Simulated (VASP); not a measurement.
All values below come from PBEsol GGA, VASP's PBE PAW potentials (set 64) (plane waves; VASP).

Input for VASP

### INCAR
```
SYSTEM = CsSnBr3
PREC = Accurate
ENCUT = 400
EDIFF = 1E-8
NELM = 100
ALGO = Normal
LREAL = .FALSE.
LASPH = .TRUE.
ISMEAR = 0
SIGMA = 0.01
GGA = PS
LMAXMIX = 4
LWAVE = .FALSE.
LCHARG = .FALSE.
IBRION = 8
NSW = 1
LEPSILON = .TRUE.
```

**KPOINTS**
```
Automatic mesh
0
G
 5 5 5
```

POSCAR:
```
CsSnBr3
1.0
  5.7815118209   0.0000000000   0.0000000000
  0.0000000000   5.7815118209   0.0000000000
  0.0000000000   0.0000000000   5.7815118209
Cs Sn Br
1 1 3
Direct
  0.0000000000   0.0000000000   0.0000000000
  0.5000000000   0.5000000000   0.5000000000
  0.5000000000   0.0000000000   0.5000000000
  0.0000000000   0.5000000000   0.5000000000
  0.5000000000   0.5000000000   0.0000000000
```

POTCAR, in this order: Cs_sv Sn_d Br (PBE.64 set). Program: vasp_std.

The resulting files:

### OUTCAR
```
 ion  position               nearest neighbor table
   1  0.000  0.000  0.000-
   2  0.500  0.500  0.500-   3 2.89   4 2.89   5 2.89   5 2.89   3 2.89   4 2.89
   3  0.500  0.000  0.500-   2 2.89   2 2.89
   4  0.000  0.500  0.500-   2 2.89   2 2.89
   5  0.500  0.500  0.000-   2 2.89   2 2.89
  LATTYP: Found a simple cubic cell.
 ALAT       =     5.7815118209
 Subroutine PRICEL returns:
 Original cell was already a primitive cell.
 Subroutine GETGRP returns: Found 48 space group operations
The static configuration has the point symmetry O_h .
The dynamic configuration has the point symmetry O_h .
 Subroutine INISYM returns: Found 48 space group operations
 Subroutine IBZKPT returns following result:
 Found     10 irreducible k-points:

 Following reciprocal coordinates:
            Coordinates               Weight
  0.000000  0.000000  0.000000      1.000000
  0.200000  0.000000  0.000000      6.000000
  0.400000  0.000000  0.000000      6.000000
  0.200000  0.200000  0.000000     12.000000
  0.400000  0.200000  0.000000     24.000000
  0.400000  0.400000  0.000000     12.000000
  0.200000  0.200000  0.200000      8.000000
  0.400000  0.200000  0.200000     24.000000
  0.400000  0.400000  0.200000     24.000000
  0.400000  0.400000  0.400000      8.000000
 Subroutine IBZKPT_HF returns following result:
   k-points           NKPTS =     10   k-points in BZ     NKDIM =     10   number of bands    NBANDS=     26
   number of dos      NEDOS =    301   number of ions     NIONS =      5
   total plane-waves  NPLWV =  64000
   dimension x,y,z NGX =    40 NGY =   40 NGZ =   40
   dimension x,y,z NGXF=    80 NGYF=   80 NGZF=   80
   ions per type =               1   1   3
   PREC   = accura    normal or accurate (medium, high low for compatibility)
   ISTART =      0    job   : 0-new  1-cont  2-samecut
   ICHARG =      2    charge: 1-file 2-atom 10-const
   ISPIN  =      1    spin polarized calculation?
...
```

**OUTCAR**
```


 HEAD OF MICROSCOPIC STATIC DIELECTRIC TENSOR (INDEPENDENT PARTICLE, excluding Hartree and local field effects)
 ------------------------------------------------------
           5.315146     0.000000    -0.000000
           0.000000     5.315146     0.000000
           0.000000     0.000000     5.315146
 ------------------------------------------------------

 MACROSCOPIC STATIC DIELECTRIC TENSOR (including local field effects in DFT)
 ------------------------------------------------------
           4.903437     0.000000     0.000000
           0.000000     4.903437    -0.000000
          -0.000000    -0.000000     4.903437
 ------------------------------------------------------

 PIEZOELECTRIC TENSOR (including local field effects)  for field in x, y, z        (e  Angst)
          XX          YY          ZZ          XY          YZ          ZX
  --------------------------------------------------------------------------------
  x     0.00000     0.00000     0.00000     0.00000     0.00000     0.00000
  y     0.00000     0.00000     0.00000     0.00000     0.00000     0.00000
  z     0.00000     0.00000     0.00000     0.00000     0.00000     0.00000

 PIEZOELECTRIC TENSOR (including local field effects)  for field in x, y, z        (C/m^2)
          XX          YY          ZZ          XY          YZ          ZX
  --------------------------------------------------------------------------------
  x     0.00000     0.00000     0.00000     0.00000     0.00000     0.00000
  y     0.00000     0.00000     0.00000     0.00000     0.00000     0.00000
  z     0.00000     0.00000     0.00000     0.00000     0.00000     0.00000

 BORN EFFECTIVE CHARGES (including local field effects) (in |e|, cummulative output)
 ---------------------------------------------------------------------------------
 ion    1
    1     1.18894     0.00000     0.00000
    2    -0.00000     1.18894     0.00000
    3    -0.00000    -0.00000     1.18894
 ion    2
    1     4.87010    -0.00000     0.00000
    2     0.00000     4.87010     0.00000
    3    -0.00000     0.00000     4.87010
 ion    3
    1    -1.00711    -0.00000     0.00000
    2     0.00000    -4.04481     0.00000
    3     0.00000     0.00000    -1.00711
 ion    4
    1    -4.04481     0.00000     0.00000
    2    -0.00000    -1.00711     0.00000
    3    -0.00000     0.00000    -1.00711
 ion    5
    1    -1.00711     0.00000    -0.00000
    2    -0.00000    -1.00711     0.00000
    3     0.00000     0.00000    -4.04481

   1 f  =    2.227513 THz    13.995876 2PiTHz   74.301830 cm-1     9.212249 meV

   2 f  =    2.227513 THz    13.995876 2PiTHz   74.301830 cm-1     9.212249 meV

   3 f  =    2.227513 THz    13.995876 2PiTHz   74.301830 cm-1     9.212249 meV

   4 f  =    1.702731 THz    10.698574 2PiTHz   56.796990 cm-1     7.041926 meV

   5 f  =    1.702731 THz    10.698574 2PiTHz   56.796990 cm-1     7.041926 meV

   6 f  =    1.702731 THz    10.698574 2PiTHz   56.796990 cm-1     7.041926 meV

   7 f  =    1.007549 THz     6.330620 2PiTHz   33.608230 cm-1     4.166888 meV

   8 f  =    1.007549 THz     6.330620 2PiTHz   33.608230 cm-1     4.166888 meV

   9 f  =    1.007549 THz     6.330620 2PiTHz   33.608230 cm-1     4.166888 meV

  10 f  =    0.327030 THz     2.054787 2PiTHz   10.908532 cm-1     1.352485 meV

  11 f  =    0.327030 THz     2.054787 2PiTHz   10.908532 cm-1     1.352485 meV

  12 f  =    0.327030 THz     2.054787 2PiTHz   10.908532 cm-1     1.352485 meV

  13 f/i=    0.036199 THz     0.227446 2PiTHz    1.207475 cm-1     0.149708 meV

  14 f/i=    0.036199 THz     0.227446 2PiTHz    1.207475 cm-1     0.149708 meV

  15 f/i=    0.036199 THz     0.227446 2PiTHz    1.207475 cm-1     0.149708 meV

 MACROSCOPIC STATIC DIELECTRIC TENSOR IONIC CONTRIBUTION
 ------------------------------------------------------
          69.351660    -0.000000    -0.000000
          -0.000000    69.351660    -0.000000
          -0.000000    -0.000000    69.351660
 ------------------------------------------------------

 ELASTIC MODULI CONTR FROM IONIC RELAXATION (kBar)
 Direction    XX          YY          ZZ          XY          YZ          ZX
 --------------------------------------------------------------------------------
 XX           0.0000      0.0000      0.0000      0.0000      0.0000      0.0000
 YY           0.0000      0.0000      0.0000      0.0000      0.0000      0.0000
 ZZ           0.0000      0.0000      0.0000      0.0000      0.0000      0.0000
 XY           0.0000      0.0000      0.0000      0.0000      0.0000      0.0000
 YZ           0.0000      0.0000      0.0000      0.0000      0.0000      0.0000
 ZX           0.0000      0.0000      0.0000      0.0000      0.0000      0.0000
 --------------------------------------------------------------------------------

 PIEZOELECTRIC TENSOR IONIC CONTR  for field in x, y, z        (C/m^2)
          XX          YY          ZZ          XY          YZ          ZX
  --------------------------------------------------------------------------------
  x     0.00000     0.00000     0.00000     0.00000     0.00000     0.00000
  y     0.00000     0.00000     0.00000     0.00000     0.00000     0.00000
  z     0.00000     0.00000     0.00000     0.00000     0.00000     0.00000
```
(Selected blocks of OUTCAR.)

File OUTCAR:
```
 val. band max:        1.4166362508   @ k =   0.4000   0.4000   0.4000

 cond. band min:       3.1964898736   @ k =   0.4000   0.4000   0.4000


 Fermi energy:         1.5095239868

 k-point     1 :       0.0000    0.0000    0.0000
  band No.  band energies     occupation
      1     -19.9579      2.00000
      2     -19.7624      2.00000
      3     -19.7624      2.00000
      4     -19.7264      2.00000
      5     -19.7264      2.00000
      6     -19.7264      2.00000
      7     -13.4937      2.00000
      8     -12.9140      2.00000
      9     -12.9140      2.00000
     10      -6.7477      2.00000
     11      -6.7477      2.00000
     12      -6.7477      2.00000
     13      -3.9790      2.00000
     14      -3.1331      2.00000
     15      -3.1331      2.00000
     16      -3.1331      2.00000
     17      -0.8062      2.00000
     18      -0.8062      2.00000
     19      -0.8062      2.00000
     20      -0.6585      2.00000
     21      -0.6585      2.00000
     22      -0.6585      2.00000
     23       4.3754      0.00000
     24       5.4099      0.00000
     25       5.4099      0.00000
     26       6.0538      0.00000

 k-point     2 :       0.2000    0.0000    0.0000
  band No.  band energies     occupation
      1     -19.9574      2.00000
      2     -19.7624      2.00000
      3     -19.7598      2.00000
      4     -19.7266      2.00000
      5     -19.7266      2.00000
      6     -19.7264      2.00000
      7     -13.4527      2.00000
      8     -12.9690      2.00000
      9     -12.9132      2.00000
     10      -6.7417      2.00000
     11      -6.7417      2.00000
     12      -6.7412      2.00000
     13      -4.6273      2.00000
     14      -3.1020      2.00000
     15      -3.1020      2.00000
     16      -2.2126      2.00000
     17      -0.8642      2.00000
     18      -0.8642      2.00000
     19      -0.8608      2.00000
     20      -0.7117      2.00000
     21      -0.7117      2.00000
     22      -0.6143      2.00000
...
```

The dielectric response may not be converged in the k-mesh; for small gaps it tends to come out too large. Unless said otherwise, spin-orbit coupling is left out, though it shifts the bands of the heavy elements here.

The structure comes from a computed database's CsSnBr3 entry (Pm-3m); how it stands against other phases isn't given here. It was relaxed first.
